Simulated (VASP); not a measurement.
```
CELL_PARAMETERS angstrom
      0.00000     2.60000     2.60000
      2.60000     0.00000     2.60000
      2.60000     2.60000     0.00000
ATOMIC_POSITIONS crystal
  Mg 0.00333 0.00168 0.99790
  S  0.49667 0.49832 0.50210
```

These are PBEsol GGA, VASP's PBE PAW potentials (set 64) (plane waves; VASP) values and carry that method's errors. Numerical set-up: 300 eV cut-off, 7×7×7 Γ-centred mesh, Fermi-Dirac smearing of 0.010 eV, potentials Mg S.

Task: The ions, cell shape and volume are relaxed. Predict the relaxed structure.

Result: 
```
CELL_PARAMETERS angstrom
      0.00002     2.58655     2.58790
      2.58654    -0.00005     2.58797
      2.58652     2.58660    -0.00003
ATOMIC_POSITIONS crystal
  Mg 0.00002 0.00002 0.99998
  S  0.49998 0.49998 0.50002
```
Space group Fm-3m (225), at a tolerance of 0.03 Å.

Task: How do energy and volume change from the first to the last step?

Result: The energy (σ→0) changes by -1.5 meV/atom and the volume by -1.5 %, in 5 ionic steps.

The structure is a typed MgS crystal. In the starting cell atoms are displaced from their ideal sites. This run relaxes it. The run is one of a series of settings (EDIFFG = -0.01, IBRION = 2, ISIF = 3, NSW = 50 against the base run), some of them coarse on purpose. Here the 300 eV cut-off is low for a relaxation of the cell: Pulay stress tends to make the relaxed volume too small, so part of the shrinkage may come from the basis set.
